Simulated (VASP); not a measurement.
Here is a VASP 6.6.1 calculation.

The input INCAR:

```
  PREC = Accurate
  ENCUT = 520
  EDIFF = 1E-6
  ISMEAR = 0
  SIGMA = 0.02
  LREAL = F
  LASPH = T
  NELM = 100
  ALGO = Normal
  ISIF = 2
  LWAVE = F
  LCHARG = F
  LDIPOL = T
  IDIPOL = 3
  DIPOL = 0.5 0.5 0.497
  GGA = PE
  IVDW = 12
  NBANDS = 19
```

The input KPOINTS:

```
regular mesh
0
Gamma
  9 9 1
```

Contents of POSCAR:

```
SiCCl2
1.0
    3.0870000000      0.0000000000      0.0000000000
   -1.5435000000      2.6734204215      0.0000000000
    0.0000000000      0.0000000000     32.0000000000
C Si Cl
1 1 2
Direct
    0.3333333333      0.6666666667      0.5077149560
    0.6666666667      0.3333333333      0.4902401499
    0.3333333333      0.6666666667      0.5661714960
    0.6666666667      0.3333333333      0.4250777460
```

Potentials or basis: VASP PAW PBE potentials, release 64 (C, Si, Cl).

Command:

```sh
$ cat potpaw_PBE.64/C/POTCAR potpaw_PBE.64/Si/POTCAR potpaw_PBE.64/Cl/POTCAR > POTCAR
$ mpirun -np 1 vasp_std > vasp.out
```

(1) Estimate the largest force.

(2) Estimate the band gap on the k mesh.

(3) Estimate the dispersion energy per atom.

## Answers

(1) 0.969 eV/Å.

(2) 1.50 eV, direct.

(3) -0.207 eV.

The PBE+D3(BJ) single point behind this (4 atoms in its input) needed 56 s (wall time) on one MPI rank of Intel Xeon Platinum 8488C (Sapphire Rapids). The host was shared, so the time is rough.
